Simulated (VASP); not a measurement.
# Si17C16 (a cell with a defect) in VASP: single point with PBEsol

Aim: the single point of Si17C16 (a cell with a defect) with PBEsol.

All numbers are computed with VASP 6.6.1; they aren't measurements. Logs are shortened: lines on timing, memory, paths and dates and some standing lists are left out, and cuts for length are marked.

### 1 The cell of the first run

The cell holds a defect, 33 atoms: a = 6.156 Å, b = 5.331 Å, c = 10.076 Å, α = 90.00°, β = 90.00°, γ = 90.00°.

### 2 Single point, PBEsol, collinear spin

The input, INCAR:

```
PREC = Accurate
ENCUT = 520
EDIFF = 1E-6
ISMEAR = -1
SIGMA = 0.05
LREAL = Auto
LASPH = True
NELM = 150
ALGO = Normal
ISIF = 2
LWAVE = False
LCHARG = True
ISPIN = 2
MAGMOM = 0.143 0 0 0 0.143 0 0 0.143 0 0 0 0 0 0 0 0 0.143 0.143 0 0 0 0 0 0 0 0.143 0 0 0.143 0 0 0 0
LORBIT = 11
GGA = PS
LELF = True
LVHAR = True
NELECT = 131.0
NBANDS = 92
```

The input, KPOINTS:

```
regular mesh
0
Gamma
  2 2 1
```

The input, POSCAR:

```
Si17C16
1.0
    6.1561360000      0.0000000000      0.0000000000
    0.0000000000      5.3313700000      0.0000000000
    0.0000000000      0.0000000000     10.0759470000
Si C
17 16
Direct
    0.0022390000      0.0015560000      0.4999310000
    0.4978990000      0.0004750000      0.4998880000
    0.2495430000      0.5002040000      0.5023630000
    0.7542090000      0.4955020000      0.4981600000
    0.0032230000      0.3348570000      0.2517800000
    0.4989400000      0.3306000000      0.2504900000
    0.2459590000      0.8285610000      0.2518900000
    0.7531540000      0.8364320000      0.2492660000
    0.2502470000      0.1695290000      0.7492200000
    0.9965080000      0.6679840000      0.7480790000
    0.7494330000      0.1666470000      0.7514680000
    0.4975890000      0.6679610000      0.7499640000
    0.9973160000      0.0013630000      0.0011320000
    0.5036200000      0.9972200000      0.0018800000
    0.2530110000      0.5027020000      0.0007920000
    0.7488490000      0.5003450000      0.9984670000
    0.8699250000      0.0854350000      0.3439420000
    0.9986170000      0.0067240000      0.1894940000
    0.4981180000      0.0015760000      0.1884580000
    0.2501750000      0.5058550000      0.1883790000
    0.7488400000      0.5009510000      0.1883480000
    0.0055970000      0.0035590000      0.6858450000
    0.4959080000      0.9946580000      0.6856730000
    0.2497990000      0.4990700000      0.6843000000
    0.7456470000      0.5018320000      0.6871000000
    0.0033330000      0.3304500000      0.4367960000
    0.5001770000      0.3302670000      0.4395960000
    0.2486760000      0.8312270000      0.4359230000
    0.7479220000      0.8305920000      0.4354260000
    0.2487370000      0.1714260000      0.9393580000
    0.0007240000      0.6671000000      0.9406480000
    0.7496120000      0.1648030000      0.9378860000
    0.4996570000      0.6651290000      0.9345050000
```

Potentials or basis: VASP PAW PBE potentials, release 64 (Si, C).

Command:

```
$ cat potpaw_PBE.64/Si/POTCAR potpaw_PBE.64/C/POTCAR > POTCAR
$ mpirun -np 1 vasp_std > vasp.out
```

OUTCAR:

```text
PREC = Accurate
   ENCUT = 520
   EDIFF = 1E-6
   ISMEAR = -1
   LREAL = Auto
   LASPH = True
   NELM = 150
   ISIF = 2
   ISPIN = 2
   LORBIT = 11
   GGA = PS
   NELECT = 131.0

 ion  position               nearest neighbor table
   1  0.002  0.002  0.500-  17 1.83  26 1.87  22 1.87  28 1.88  29 1.92   4 3.04   2 3.05   7 3.06
                             3 3.06   5 3.07  10 3.07   9 3.07   3 3.08   8 3.08   4 3.10  11 3.10
   2  0.498  0.000  0.500-  27 1.86  23 1.87  28 1.89  29 1.90  17 2.81   1 3.05   6 3.07   3 3.07
                             9 3.07   3 3.07   4 3.07   7 3.08  12 3.08  11 3.10   8 3.10   1 3.10
   3  0.250  0.500  0.502-  24 1.83  26 1.88  28 1.89  27 1.90   9 3.05   4 3.05  12 3.06  10 3.06
                             1 3.06   7 3.07   2 3.07   5 3.07   2 3.07   1 3.08   6 3.10   4 3.11
   4  0.754  0.496  0.498-  26 1.87  27 1.89  29 1.90  25 1.90  17 2.78   5 3.04   1 3.04   3 3.05
                            10 3.07   2 3.07   6 3.08  11 3.10   8 3.10   1 3.10   3 3.11   2 3.12
   5  0.003  0.335  0.252-  17 1.82  18 1.86  26 1.86  20 1.88  21 1.91   7 3.03   4 3.04   6 3.05
                             1 3.07   8 3.07   3 3.07   7 3.09   8 3.09  13 3.09  15 3.09   6 3.10
   6  0.499  0.331  0.250-  19 1.86  21 1.89  20 1.90  27 1.91  17 2.79   5 3.05   8 3.06   2 3.07
                            14 3.07  15 3.08   4 3.08   7 3.08   7 3.10   3 3.10  16 3.10   5 3.10
   7  0.246  0.829  0.252-  20 1.84  28 1.85  18 1.90  19 1.92  17 2.85   5 3.03   8 3.03   1 3.06
                            15 3.07   3 3.07   6 3.08   2 3.08   5 3.09  13 3.09   6 3.10  14 3.11
   8  0.753  0.836  0.249-  17 1.79  18 1.86  29 1.88  21 1.89  19 1.90   7 3.03  13 3.05  14 3.05
                             6 3.06   5 3.07   1 3.08   5 3.09   4 3.10  16 3.10   2 3.10   6 3.12
   9  0.250  0.170  0.749-  22 1.86  24 1.87  23 1.89  30 1.92   3 3.05  12 3.06   1 3.07  11 3.07
[... 19 lines left out ...]
  20  0.250  0.506  0.188-   7 1.84   5 1.88  15 1.89   6 1.90
  21  0.749  0.501  0.188-   8 1.89   6 1.89   5 1.91  16 1.91
  22  0.006  0.004  0.686-   9 1.86   1 1.87  10 1.90  11 1.92
  23  0.496  0.995  0.686-  12 1.86   2 1.87   9 1.89  11 1.93
  24  0.250  0.499  0.684-   3 1.83   9 1.87  12 1.89  10 1.91
  25  0.746  0.502  0.687-  12 1.88  10 1.88  11 1.90   4 1.90
  26  0.003  0.330  0.437-  17 1.80   5 1.86   1 1.87   4 1.87   3 1.88
  27  0.500  0.330  0.440-   2 1.86   4 1.89   3 1.90   6 1.91
  28  0.249  0.831  0.436-   7 1.85   1 1.88   3 1.89   2 1.89
  29  0.748  0.831  0.435-  17 1.81   8 1.88   4 1.90   2 1.90   1 1.92
  30  0.249  0.171  0.939-  15 1.87  13 1.90   9 1.92  14 1.93
  31  0.001  0.667  0.941-  16 1.88  15 1.88  13 1.88  10 1.94
  32  0.750  0.165  0.938-  13 1.87  14 1.87  11 1.88  16 1.89
  33  0.500  0.665  0.935-  12 1.86  15 1.87  16 1.88  14 1.90

  LATTYP: Found a simple orthorhombic cell.
 ALAT       =     5.3313700000
 B/A-ratio  =     1.1547005741
 C/A-ratio  =     1.8899357951

  Lattice vectors:

 A1 = (   0.0000000000,  -5.3313700000,   0.0000000000)
 A2 = (   6.1561360000,   0.0000000000,   0.0000000000)
 A3 = (   0.0000000000,   0.0000000000,  10.0759470000)

Analysis of symmetry for initial positions (statically):
=====================================================================
 Subroutine PRICEL returns:
 Original cell was already a primitive cell.

 Routine SETGRP: Setting up the symmetry group for a
 simple orthorhombic supercell.

 Subroutine GETGRP returns: Found  1 space group operations
 (whereof  1 operations were pure point group operations)
 out of a pool of  8 trial point group operations.

The static configuration has the point symmetry C_1 .

Analysis of symmetry for dynamics (positions and initial velocities):
=====================================================================
 Subroutine PRICEL returns:
 Original cell was already a primitive cell.

 Routine SETGRP: Setting up the symmetry group for a
 simple orthorhombic supercell.

 Subroutine GETGRP returns: Found  1 space group operations
 (whereof  1 operations were pure point group operations)
 out of a pool of  8 trial point group operations.

The dynamic configuration has the point symmetry C_1 .

Analysis of structural, dynamic, and magnetic symmetry:
=====================================================================
 Subroutine PRICEL returns:
 Original cell was already a primitive cell.

 Routine SETGRP: Setting up the symmetry group for a
 simple orthorhombic supercell.

 Subroutine GETGRP returns: Found  1 space group operations
 (whereof  1 operations were pure point group operations)
 out of a pool of  8 trial point group operations.

The overall configuration has the point symmetry C_1 .

 Subroutine INISYM returns: Found  1 space group operations
 (whereof  1 operations are pure point group operations),
 and found     1 'primitive' translations

----------------------------------------------------------------------------------------

[... 118 lines left out ...]
   dimension x,y,z NGX =    48 NGY =   40 NGZ =   80
   dimension x,y,z NGXF=    96 NGYF=   80 NGZF=  160
   ions per type =              17  16
   NGX,Y,Z   is equivalent  to a cutoff of  12.96, 12.47, 13.20 a.u.
   NGXF,Y,Z  is equivalent  to a cutoff of  25.92, 24.95, 26.40 a.u.
 SYSTEM =  unknown system
   PREC   = accura    normal or accurate (medium, high low for compatibility)
   ISTART =      0    job   : 0-new  1-cont  2-samecut
   ICHARG =      2    charge: 1-file 2-atom 10-const
   ISPIN  =      2    spin polarized calculation?
   LNONCOLLINEAR =      F non collinear calculations
   LSORBIT =      F    spin-orbit coupling
   LASPH  =      T    aspherical Exc in radial PAW
   ENCUT  =  520.0 eV  38.22 Ry    6.18 a.u.  11.45  9.91 18.73*2*pi/ulx,y,z
   NELM   =    150;   NELMIN=  2; NELMDL= -5     # of ELM steps
   EDIFF  = 0.1E-05   stopping-criterion for ELM
   LREAL  =      T    real-space projection
   EDIFFG = 0.1E-04   stopping-criterion for IOM
   NSW    =      0    number of steps for IOM
   IBRION =     -1    ionic relax: 0-MD 1-quasi-New 2-CG
   NFREE  =      0    steps in history (QN), initial steepest desc. (CG)
   ISIF   =      2    stress and relaxation
   ISYM   =      2    0-nonsym 1-usesym 2-fastsym
   POTIM  = 0.5000    time-step for ionic-motion
   TEBEG  =    0.0;   TEEND  =   0.0 temperature during run
   PSTRESS=    0.0 pullay stress
   NELECT =     131.0000    total number of electrons
   NUPDOWN=      -1.0000    fix difference up-down
   EMIN   =  10.00;   EMAX   =-10.00  energy-range for DOS
   EFERMI =   0.00;   METHOD = LEGACY
   ISMEAR =    -1;   SIGMA  =   0.05  broadening in eV -4-tet -1-fermi 0-gaus
   EFERMI_NEDOS =   21; number of points for ismear=-14 and -15
   IALGO  =     38    algorithm
   IMIX   =      4    mixing-type and parameters
     AMIX     =   0.40;   BMIX     =  1.00
     AMIX_MAG =   1.60;   BMIX_MAG =  1.00
  volume/ion in A,a.u.               =      10.02        67.63
  Fermi-wavevector in a.u.,A,eV,Ry     =   1.202322  2.272060 19.668301  1.445579
  Thomas-Fermi vector in A             =   2.338107
   LORBIT       =     11    0 simple, 1 ext, 2 COOP (PROOUT), +10 PAW based schemes
   GGA     = PS    functional components
   LHFCALC =     F    Hartree Fock is set to
   AEXX    =    0.0000 exact exchange contribution
   IVDW    =     0    specifies the selected vdW correction
   LEPSILON=     F    determine dielectric tensor
   LRPA    =     F    only Hartree local field effects (RPA)
 spin polarized calculation
  energy-cutoff  :      520.00
  volume of cell :      330.70
 maximum number of plane-waves:      9000
 NGX is ok and might be reduce to    48
   NGX = 23   NGY = 19   NGZ = 37

 number of electron     130.9999999 magnetization       0.0000796

 Free energy of the ion-electron system (eV)
  ---------------------------------------------------
  ext. energy  EPLUGINS =         0.00000000
  ---------------------------------------------------
  free energy    TOTEN  =      -253.36912689 eV

  energy without entropy =     -253.35176531  energy(sigma->0) =     -253.36044610

 E-fermi :  10.2630     XC(G=0): -11.6316

 val. band max:       10.1496861098   @ k =   0.0000   0.0000   0.0000
 cond. band min:      10.3723515173   @ k =   0.0000   0.5000   0.0000
 fundamental gap:      0.2226654075
 Fermi energy:        10.2629746213

 spin component 1

 k-point     1 :       0.0000    0.0000    0.0000
  band No.  band energies     occupation
      1      -8.9162      1.00000
      2      -6.3452      1.00000
      3      -6.0724      1.00000
      4      -5.5859      1.00000
      5      -4.7506      1.00000
      6      -4.4121      1.00000
[... 309 lines left out ...]
     76      13.4672      0.00000
     77      13.6819      0.00000
 Fermi energy:        10.2629746213

 spin component 2

 k-point     1 :       0.0000    0.0000    0.0000
  band No.  band energies     occupation
      1      -8.9162      1.00000
      2      -6.3453      1.00000
      3      -6.0724      1.00000
      4      -5.5859      1.00000
      5      -4.7505      1.00000
      6      -4.4121      1.00000
[... 309 lines left out ...]
     76      13.4672      0.00000
     77      13.6819      0.00000
 [bands above 77 left out]

------------------------ aborting loop because EDIFF is reached ----------------------------------------

  FORCE on cell =-STRESS in cart. coord.  units (eV):
  Direction    XX          YY          ZZ          XY          YZ          ZX
  --------------------------------------------------------------------------------------
  -------------------------------------------------------------------------------------
  Total       14.2872143     25.9347265     28.0960995     12.9291184     -3.3059363      9.5140929
  in kB       69.2189866    125.6490908    136.1205548     62.6392563    -16.0166676     46.0940711
  external PRESSURE =     110.3295441 kB  Pullay stress =       0.0000000 kB

 VOLUME and BASIS-vectors are now :
 -----------------------------------------------------------------------------
  energy-cutoff  :      520.00
  volume of cell :      330.70
      direct lattice vectors                 reciprocal lattice vectors
     6.156136000  0.000000000  0.000000000     0.162439556  0.000000000  0.000000000
     0.000000000  5.331370000  0.000000000     0.000000000  0.187569049  0.000000000
     0.000000000  0.000000000 10.075947000     0.000000000  0.000000000  0.099246254

 POSITION                                       TOTAL-FORCE (eV/Angst)
 -----------------------------------------------------------------------------------
      0.01378      0.00830      5.03728         7.317693     -4.816544     12.560400
      3.06513      0.00253      5.03684        -1.288632     -0.337765      0.841963
      1.53622      2.66677      5.06178         1.385661      0.363683      0.312865
      4.64301      2.64170      5.01943        -1.346082      0.593864      1.797943
      0.01984      1.78525      2.53692         4.614346     11.630427     -8.473531
      3.07154      1.76255      2.52392         0.482346      0.246285      0.154506
[... 25 lines left out ...]
      4.61471      0.87863      9.45009         0.060122      0.121455      0.411659
      3.07596      3.54605      9.41602         0.137400      0.145106      0.834931
 -----------------------------------------------------------------------------------
    total drift:                                0.024947      0.007561     -0.001915

  FREE ENERGIE OF THE ION-ELECTRON SYSTEM (eV)
  ---------------------------------------------------
  free  energy   TOTEN  =      -253.3691268943 eV

  energy  without entropy=     -253.3517653107  energy(sigma->0) =     -253.36044610

 total charge

# of ion       s       p       d       tot
------------------------------------------
    1        0.747   1.113   0.000   1.860
    2        0.710   0.961   0.000   1.671
    3        0.710   0.956   0.000   1.666
    4        0.710   0.941   0.000   1.651
    5        0.743   1.100   0.000   1.843
    6        0.704   0.954   0.000   1.658
[... 25 lines left out ...]
   32        0.833   1.703   0.000   2.537
   33        0.832   1.706   0.000   2.537
--------------------------------------------------
tot         25.726  44.312   0.000  70.038

 magnetization (x)

# of ion       s       p       d       tot
------------------------------------------
    1        0.000   0.000   0.000   0.000
    2        0.000   0.000   0.000   0.000
    3        0.000   0.000   0.000   0.000
    4        0.000   0.000   0.000   0.000
    5        0.000   0.000   0.000   0.000
    6       -0.000  -0.000   0.000  -0.000
[... 25 lines left out ...]
   32       -0.000   0.000   0.000   0.000
   33        0.000   0.000   0.000   0.000
--------------------------------------------------
tot          0.000   0.000   0.000   0.000
```

Run time: 8.4 min. Hardware: 1 thread of Intel Xeon Platinum 8375C at 2.90GHz (Ice Lake), shared host; peak memory 0.56 GiB.

Results:

* Free energy: -253.3691 eV
* Largest force: 16.991 eV/Å
* Net moment: 0.00 μB per cell
* Valence electrons inside the program's atomic spheres: Si 1.86, 1.67, 1.65, 1.84, 1.66, 1.69, 1.85, 1.64, 1.68, 2.33; C 2.60, 2.51, 2.54, 2.50, 2.52, 2.53, 2.56

Forces on the atoms (eV/Å):
```
Si    7.318  -4.817  12.560
Si   -1.289  -0.338   0.842
Si    1.386   0.364   0.313
Si   -1.346   0.594   1.798
Si    4.614  11.630  -8.474
Si    0.482   0.246   0.155
Si    1.851   0.316  -0.717
Si   -8.757 -11.208  -9.293
Si    0.370   0.042   0.283
Si    0.465  -0.179   0.353
Si   -0.257  -0.161  -0.630
Si   -0.166  -0.308  -0.567
Si    0.341   0.069  -1.505
Si   -0.780   0.120  -0.500
Si   -0.323  -0.049  -0.356
Si    0.134   0.031   0.122
Si   -6.213   4.559   3.524
C     2.210  -1.556  -0.454
C    -0.511  -0.763  -0.277
C    -0.126  -1.117   0.096
C     0.582   0.609  -0.185
C    -1.237  -0.098  -0.240
C     0.789   0.659   0.090
C    -0.542   0.152   0.733
C     0.614  -0.186  -0.490
C     0.377   1.401   0.726
C     0.069   0.500  -0.513
C    -0.056   0.154   0.290
C    -0.355  -0.454   1.074
C     0.213  -0.586   0.257
C    -0.055   0.107  -0.263
C     0.060   0.121   0.412
C     0.137   0.145   0.835
```

Levels at points of the mesh, in eV from the Fermi level:
Spin up:
```
           k point  band 61  band 62  band 63  band 64  band 65  band 66  band 67  band 68  band 69  band 70
(0.00, 0.00, 0.00)    -2.17    -1.92    -1.57    -1.50    -1.25    -0.11     0.89     0.98     1.04     1.71
(0.50, 0.00, 0.00)    -2.62    -2.48    -2.37    -2.18    -0.24     0.87     1.22     1.76     1.89     2.10
(0.00, 0.50, 0.00)    -2.70    -2.57    -2.17    -2.09    -1.86    -0.54     0.11     0.34     0.87     1.00
(0.50, 0.50, 0.00)    -3.10    -3.03    -2.91    -2.77    -0.55     0.52     1.11     1.35     1.83     2.07
```
Spin down:
```tsv
k point	band 62	band 63	band 64	band 65	band 66	band 67	band 68	band 69
(0.00, 0.00, 0.00)	-1.92	-1.57	-1.50	-1.25	-0.11	0.89	0.98	1.04
(0.50, 0.00, 0.00)	-2.48	-2.37	-2.18	-0.24	0.87	1.22	1.76	1.89
(0.00, 0.50, 0.00)	-2.57	-2.17	-2.09	-1.86	-0.54	0.11	0.34	0.87
(0.50, 0.50, 0.00)	-3.03	-2.91	-2.77	-0.55	0.52	1.11	1.35	1.83
```

Caveat: the k points lie up to 0.62 Å⁻¹ apart; the cell carries a net charge on a neutralising background, which shifts energy and pressure; the cell is charged against a uniform background, so pressure and absolute levels hang on convention; the PAW data sets were made with another functional, which shifts forces and pressure a little.
